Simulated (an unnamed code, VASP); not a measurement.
# MoS2 (2H-MoS2 monolayer) in two plane-wave programs, part 2 of 2

Aim: how closely do two programs agree when they are given the same cell, functional and k mesh? Of the first pair: The structure shown is the start of the unnamed-code relaxation below; VASP solves that cell, so the two are compared at the walk's first step.

VASP 6.6.1 and the unnamed code.

So far: The starting structure; the unnamed code: relaxation, PBE with D3(BJ); VASP: single point, PBE with D3(BJ), start cell, pair 1.

## (3) VASP: single point, PBE with D3(BJ), start cell, pair 1 (continued)

Level of this step: PBE with D3(BJ), no spin polarisation; plane waves and PAW (S, Mo_sv) (VASP).

Numbers of over 12 decimals in the logs are rounded to 6 here.

From OUTCAR (step 3):

```text
ion  position               nearest neighbor table
   1  0.333  0.667  0.457-   3 2.46   3 2.46   3 2.46
   2  0.333  0.667  0.543-   3 2.46   3 2.46   3 2.46
   3  0.000  0.000  0.500-   1 2.46   2 2.46   1 2.46   2 2.46   1 2.46   2 2.46

  LATTYP: Found a hexagonal cell.
 ALAT       =     3.1800000000
 C/A-ratio  =    11.8121377358

 Subroutine GETGRP returns: Found 12 space group operations
 (whereof 12 operations were pure point group operations)

The static configuration has the point symmetry D_3h.

 Found     19 irreducible k-points:

   k-points           NKPTS =     19   k-points in BZ     NKDIM =     19   number of bands    NBANDS=     19

   dimension x,y,z NGX =    24 NGY =   24 NGZ =  250
   dimension x,y,z NGXF=    48 NGYF=   48 NGZF=  500

   ENCUT  =  400.0 eV  29.40 Ry    5.42 a.u.   5.19  5.19 61.26*2*pi/ulx,y,z

   NELECT =      26.0000    total number of electrons

 k-points in reciprocal lattice and weights: Automatic mesh
   0.00000000  0.00000000  0.00000000       0.007
   0.08333333  0.00000000  0.00000000       0.042
   0.16666667 -0.00000000  0.00000000       0.042
   0.25000000  0.00000000  0.00000000       0.042
   0.33333333  0.00000000  0.00000000       0.042
   0.41666667 -0.00000000  0.00000000       0.042
   0.50000000  0.00000000  0.00000000       0.021
   0.08333333  0.08333333  0.00000000       0.042
   0.16666667  0.08333333  0.00000000       0.083
[...]
0.33333333  0.25000000  0.00000000       0.083
   0.33333333  0.33333333  0.00000000       0.014

 dipolmoment           0.000000      0.000000     -0.000000 electrons x Angstroem

 average (electrostatic) potential at core
       1 -95.0640       2 -95.0640       3 -85.4707

 E-fermi :  -2.9428

 k-point     1 :       0.0000    0.0000    0.0000
  band No.  band energies     occupation
    ...
      9      -6.0267      2.00000
     10      -5.7441      2.00000
     11      -5.0032      2.00000
     12      -5.0032      2.00000
     13      -4.0419      2.00000
     14      -1.0701      0.00000
     15      -1.0701      0.00000
     16      -0.9809      0.00000
     17      -0.9809      0.00000
     18       1.5248      0.00000
    ...

 k-point     2 :       0.0833    0.0000    0.0000
  band No.  band energies     occupation
    ...
      9      -6.0462      2.00000
     10      -5.9233      2.00000
     11      -5.1662      2.00000
     12      -4.8791      2.00000
     13      -4.0715      2.00000
     14      -1.2678      0.00000
     15      -1.2117      0.00000
     16      -1.0861      0.00000
     17      -0.9099      0.00000
     18       1.7124      0.00000
    ...

 k-point     3 :       0.1667   -0.0000    0.0000
  band No.  band energies     occupation
    ...
      9      -6.6062      2.00000
     10      -5.6379      2.00000
     11      -5.5490      2.00000
     12      -4.9266      2.00000
     13      -4.2369      2.00000
     14      -1.7227      0.00000
     15      -1.3266      0.00000
     16      -1.2856      0.00000
     17      -0.5512      0.00000
     18       2.1369      0.00000
    ...

 Edisp (eV)   -0.92800

  Total      -2.12414    -2.12414    -4.18451    -0.00000     0.00000     0.00000
  in kB     -10.34555   -10.34556   -20.38052    -0.00000     0.00000     0.00000
  external pressure =      -13.69 kB  Pullay stress =        0.00 kB

  energy-cutoff  :      400.00
  volume of cell :      328.96
      direct lattice vectors                 reciprocal lattice vectors
     3.180000000  0.000000000  0.000000000     0.314465409  0.181556674  0.000000000
    -1.590000000  2.753961000  0.000000000     0.000000000  0.363113348  0.000000000
     0.000000000  0.000000000 37.562598000     0.000000000  0.000000000  0.026622227

 POSITION                                       TOTAL-FORCE (eV/Angst)
 -----------------------------------------------------------------------------------
     -0.00000      1.83597     17.15000         0.000000      0.000000      1.245077
     -0.00000      1.83597     20.41260         0.000000      0.000000     -1.245077
      0.00000      0.00000     18.78130        -0.000000     -0.000000      0.000000
 -----------------------------------------------------------------------------------
    total drift:                                0.000000      0.000002     -0.000000

  FREE ENERGIE OF THE ION-ELECTRON SYSTEM (eV)
  ---------------------------------------------------
  free  energy   TOTEN  =       -22.6974534190 eV

  energy  without entropy=      -22.6974534130  energy(sigma->0) =      -22.69745342

 vacuum level on the upper side and lower side of the slab         2.071         2.071

 total charge
# of ion       s       p       d       tot
------------------------------------------
    1        1.365   2.308   0.000   3.673
    2        1.365   2.308   0.000   3.673
    3        2.275   6.199   3.858  12.332
--------------------------------------------------
tot          5.005  10.816   3.858  19.679

[... 3 further parts left out ...]
```

This run has no spin polarisation, so a moment on Mo, if there is one, isn't seen. The gap is read on the k-mesh alone, so it is an upper bound where the band edges lie off the mesh.

## (4) Comparison

Known differences besides the potentials themselves: the unnamed code cuts the interaction across the vacuum, VASP repeats the sheet with a dipole correction (LDIPOL); the cutoff is 420 eV in the unnamed code and 400 eV in VASP. Total energies have different zeros and are not compared.

Forces (eV/Å; atoms numbered as in POSCAR):

```csv
atom,"unnamed code x, y, z","VASP x, y, z"
S1,"0.000, 0.000, 1.241","0.000, 0.000, 1.245"
S2,"0.000, 0.000, -1.241","0.000, 0.000, -1.245"
Mo3,"0.000, 0.000, 0.000","0.000, 0.000, 0.000"
```

The forces differ by 2.0 meV/Å r.m.s., which is 0.3 % of the r.m.s. force of 0.587 eV/Å (both taken over all components). Where the cell holds vacuum, a pressure given here is an average over it and none of the material.

## (5) the unnamed code: relaxation, PBE with D3(BJ)

This run makes the geometry at which the two programs are then compared.

The structure compared here is the end of the unnamed-code relaxation.

This is the run of step 2 again, met here at its other cell.

## (6) VASP: single point, PBE with D3(BJ), relaxed cell, pair 2

The same cell, functional, mesh and smearing now go to VASP, with its own data sets.

INCAR reads:

```
SYSTEM = MoS2
PREC = Accurate
ENCUT = 400
EDIFF = 1E-06
NELM = 120
ISMEAR = -1
SIGMA = 0.05
LREAL = .FALSE.
ALGO = Normal
GGA = PE
IVDW = 12
NBANDS = 19
LASPH = .TRUE.
LORBIT = 11
LWAVE = .FALSE.
LCHARG = .FALSE.
ISIF = 2
LDIPOL = .TRUE.
IDIPOL = 3
DIPOL = 0.5 0.5 0.5
LVHAR = .TRUE.
GGA_COMPAT = .FALSE.
EFERMI = MIDGAP
NELMDL = -8
```

POSCAR reads:

```
MoS2
1.0
    3.1540061608      0.0000000000      0.0000000000
   -1.5770030804      2.7314494589      0.0000000000
    0.0000000000      0.0000000000     37.5625977373
S Mo
2 1
Direct
    0.3333333333      0.6666666667      0.4582704638
    0.3333333333      0.6666666667      0.5417295362
    0.0000000000      0.0000000000      0.5000000000
```

KPOINTS reads:

```
Automatic mesh
0
Gamma
12 12 1
0 0 0
```

The projector-augmented-wave data sets are S and Mo_sv (PBE family, release 64).

Run with:

```
> mpirun -np 1 vasp_std
```

What it wrote:

```text
[... set-up lines as in an earlier step ...]
 entering main loop
       N       E                     dE             d eps       ncg     rms          rms(c)
DAV:   1     0.139984298712E+03    0.13998E+03   -0.11460E+04  1026   0.813E+02
DAV:   2    -0.927796158954E+01   -0.14926E+03   -0.14243E+03  1023   0.190E+02
DAV:   3    -0.231733955365E+02   -0.13895E+02   -0.13857E+02  1067   0.551E+01
DAV:   4    -0.233172367347E+02   -0.14384E+00   -0.14306E+00   974   0.640E+00
[...]
DAV:  23    -0.218402073483E+02   -0.85145E-05   -0.25456E-07   626   0.163E-03    0.505E-04
DAV:  24    -0.218402119126E+02   -0.45643E-05   -0.12158E-07   651   0.944E-04    0.178E-04
DAV:  25    -0.218402124473E+02   -0.53470E-06   -0.17626E-09   517   0.250E-04
   1 F= -.22797519E+02 E0= -.22797519E+02  d E =-.137184E-08
```

Parts of OUTCAR (step 6):

```text
 Edisp (eV)   -0.95731

  Total      -0.13052    -0.13052    -0.15380     0.00000     0.00000     0.00000
  in kB      -0.64623    -0.64623    -0.76147     0.00000     0.00000     0.00000
  external pressure =       -0.68 kB  Pullay stress =        0.00 kB

 POSITION                                       TOTAL-FORCE (eV/Angst)
 -----------------------------------------------------------------------------------
     -0.00000      1.82097     17.21383         0.000000      0.000000      0.009408
     -0.00000      1.82097     20.34877         0.000000      0.000000     -0.009408
      0.00000      0.00000     18.78130        -0.000000     -0.000000      0.000000
 -----------------------------------------------------------------------------------
    total drift:                                0.000000     -0.000000     -0.000000

  FREE ENERGIE OF THE ION-ELECTRON SYSTEM (eV)
  ---------------------------------------------------
  free  energy   TOTEN  =       -22.7975189306 eV

  energy  without entropy=      -22.7975189292  energy(sigma->0) =      -22.79751893

[... 1 part as in an earlier step ...]

[... 2 further parts left out ...]
[key lines of the parts left out:]
E-fermi :  -2.8965
```

## (7) Side by side

Both answers:

```csv
quantity,unnamed code,VASP,difference
gap on the k mesh (eV),1.777,1.781,-0.004
```

The largest component of a force difference here is 10 meV/Å. A gap on the mesh is an upper bound, since the band edges may lie between its points. Where the cell holds vacuum, a pressure given here is an average over it and none of the material.

## (8) Outcome

| Property | Result |
| --- | --- |
| r.m.s. force difference (single point, PBE with D3(BJ), start cell, pair 1) | 0.35 % of the r.m.s. force |
| difference in gap on the k mesh (single point, PBE with D3(BJ), relaxed cell, pair 2) | -0.0040 eV |

The r.m.s. force difference is 0.35 % of the r.m.s. force (single point, PBE with D3(BJ), start cell, pair 1), within the 3 % picked in this series as the mark of a large difference. How closely two codes agree says nothing of how well the functional describes the real material.

[Lines on the potential files, build, host, timing and source positions are cut from VASP's logs without a mark.]

[Logs are printed without paths, hosts, clocks, repeated set-up lines and the standing remarks that a program may print on its own settings, such as how far it seeks lower states.]

[Hosts, paths, dates, database ids (printed as entryN), source tags and the programs' standing remarks are cut or masked in the printed files.]

[VASP runs that did not converge can be left out without a line of their own.]
